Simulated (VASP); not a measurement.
A cell of SnO (litharge) near equilibrium:

```
CELL_PARAMETERS angstrom
      3.86779     0.00000     0.00000
      0.00000     3.86779     0.00000
      0.00000     0.00000     5.05264
ATOMIC_POSITIONS crystal
  Sn 0.50000 0.00000 0.76982
  Sn 0.00000 0.50000 0.23018
  O  0.50000 0.50000 0.00000
  O  0.00000 0.00000 0.00000
```

Calculation: PBE GGA, VASP's PBE PAW potentials (set 64) (plane waves; VASP).

Without a dispersion term in the relaxation, distances and binding between the weakly bound layers, chains or molecules are unreliable, and so is what depends on them. Unless said otherwise, spin-orbit coupling is left out, though it shifts the bands of the heavy elements here.

```csv
run,ΔE (meV/atom),σxx,σyy,σzz,"largest shear component, with its sign (GPa)",largest force (eV/Å),gap (eV)
as it is,0.0,-0.04,-0.04,-0.08,0.00,0.000,0.46
after one change,22.1,0.08,1.81,0.83,2.55,1.019,0.48
```
Stress is in GPa, positive when the cell is compressed; gaps are those on the k-mesh, and 0.00 means metallic.

**Question.** Name the change that produced these shifts.
(A) isotropic strain of -1.5 %
(B) atom 2 (Sn) moved by -0.200 Å along y
(C) shear strain γ_xy = -1.0 %
(D) isotropic strain of +0.5 %

**Answer.** B, atom 2 (Sn) moved by -0.200 Å along y

The compound is SnO in the litharge structure.
